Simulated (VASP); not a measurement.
In2SbN3:

```
In Sb N
1.0
     5.52215    0.00000    0.00000
     0.00000    5.52215    0.00000
     0.00000    0.00000    3.98975
In Sb N
2 1 3
Cartesian
  0.0000 2.7611 1.9949
  2.7611 0.0000 1.9949
  0.0000 0.0000 0.0000
  2.7611 2.7611 0.7107
  2.7611 2.7611 3.2791
  0.0000 0.0000 1.9949
```

| Quantity | Value |
| --- | --- |
| Program | VASP 6.6.1 |
| Task | relaxation of cell and atoms |
| Functional | PBE |
| Potentials or basis | VASP PAW PBE potentials, release 64 (In_d, Sb, N) |
| Cutoff | 600 eV |
| k mesh | 2 × 2 × 3 |
| Occupations | gaussian, width 0.15 eV |
| Spin | no spin polarisation |

At the start: pressure -1.3 GPa; volume 20.28 Å³/atom.

Question: Where does the relaxation end?

Answer: Over 16 steps the energy falls by 448.1 meV/atom and the volume is 24.04 Å³/atom (+18.6 %); space group P4/mmm (No. 123, to 0.05 Å).

The path:
```csv
step,energy change (eV),largest force (eV/Å),pressure (GPa),volume (Å³)
1,0.0000,9.8217,-1.32,121.66
2,194.4135,1247.6158,271.69,118.74
3,0.0941,9.7942,-1.42,121.64
4,0.0223,9.8156,-1.33,121.62
5,1.4800,46.6841,30.33,120.18
6,-0.7262,9.5712,0.17,121.37
7,-2.0064,0.9474,8.09,120.77
8,-2.0061,0.5377,9.02,120.73
9,-2.0088,0.2643,8.54,120.75
10,-2.4825,7.0079,5.16,137.16
11,-2.4899,6.2093,5.28,135.65
12,-2.6820,0.3089,0.84,141.31
13,-2.6847,0.3816,0.33,142.12
14,-2.6860,0.3111,0.28,142.52
15,-2.6882,0.0990,0.16,143.73
16,-2.6885,0.0024,0.12,144.27
```

Final structure:
```xyz
6
Lattice="5.7229 0.0000 0.0000 0.0000 5.7229 0.0000 0.0000 0.0000 4.4049" Properties=species:S:1:pos:R:3 pbc="T T T"
In    5.7229    2.8614    2.2025
In    2.8614    5.7229    2.2025
Sb    5.7229    5.7229    0.0000
N     2.8614    2.8614    0.5655
N     2.8614    2.8614    3.8394
N     5.7229    5.7229    2.2025
```

Caveat: the k points lie up to 0.55 Å⁻¹ apart in the final cell; the volume moved by over 15 % at a fixed basis, so the end points are rough; the relaxation stopped at a loose force limit of 0.08 eV/Å, so its end isn't a converged minimum.

Time and hardware: the PBE cell relaxation behind this (6 atoms in its input) needed 4 min on one MPI rank of AMD EPYC 9R45 (Zen 5). The command was `mpirun -np 1 vasp_std > vasp.out`. The host was shared with other jobs, which can slow a run.
